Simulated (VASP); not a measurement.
All values below come from TPSS meta-GGA, VASP's PBE PAW potentials (set 64) (plane waves; VASP).

Input for VASP

INCAR:
```
SYSTEM = LiH
PREC = Accurate
ENCUT = 520
EDIFF = 1E-7
NELM = 100
ALGO = Normal
LREAL = .FALSE.
LASPH = .TRUE.
ISMEAR = -5
METAGGA = TPSS
LMIXTAU = .TRUE.
LWAVE = .FALSE.
LCHARG = .FALSE.
LORBIT = 11
NEDOS = 601
ISIF = 2
```

File KPOINTS_OPT:
```
k-points along high-symmetry lines
10
Line-mode
Reciprocal
  0.000000   0.000000   0.000000 ! GAMMA
  0.500000   0.000000   0.500000 ! X

  0.500000   0.000000   0.500000 ! X
  0.625000   0.250000   0.625000 ! U

  0.375000   0.375000   0.750000 ! K
  0.000000   0.000000   0.000000 ! GAMMA

  0.000000   0.000000   0.000000 ! GAMMA
  0.500000   0.500000   0.500000 ! L

  0.500000   0.500000   0.500000 ! L
  0.500000   0.250000   0.750000 ! W

  0.500000   0.250000   0.750000 ! W
  0.500000   0.000000   0.500000 ! X
```

File POSCAR:
```
LiH
1
   -0.0000000000     1.9676002722     1.9676002722
    1.9676002722     0.0000000000     1.9676002722
    1.9676002722     1.9676002722    -0.0000000000
Li H
1 1
Direct
  0.0000000000   1.0000000000   0.0000000000
  0.5000000000   0.5000000000   0.5000000000
```

**KPOINTS**
```
Automatic mesh
0
gamma
  13 13 13
0 0 0
```

POTCAR, in this order: Li_sv H (PBE.64 set). Program: vasp_std.

**Question.** Predict the energy per atom (σ→0), band gap (over mesh and band path).

**Answer.** 
The energy per atom (σ→0) comes out as -3.599 eV/atom and the band gap (over mesh and band path) comes out as 3.39 eV.

File OSZICAR:
```
...
DAV:  28    -0.719790863327E+01    0.41348E-06   -0.24939E-06  1008   0.159E-02    0.114E-03
DAV:  29    -0.719790817458E+01    0.45870E-06   -0.15448E-07  1236   0.501E-03    0.714E-04
DAV:  30    -0.719790767607E+01    0.49851E-06   -0.30271E-08  1008   0.250E-03    0.342E-04
DAV:  31    -0.719790779859E+01   -0.12252E-06   -0.20525E-08  1014   0.174E-03    0.325E-04
DAV:  32    -0.719790746645E+01    0.33215E-06   -0.15032E-08   522   0.255E-03    0.166E-04
DAV:  33    -0.719790749877E+01   -0.32323E-07   -0.48093E-10   504   0.359E-04
   1 F= -.71979075E+01 E0= -.71979075E+01  d E =0.000000E+00
       N       E                     dE             ncg
```

The compound is LiH in the rock salt structure. It was relaxed first, which changed the volume by -10 %.
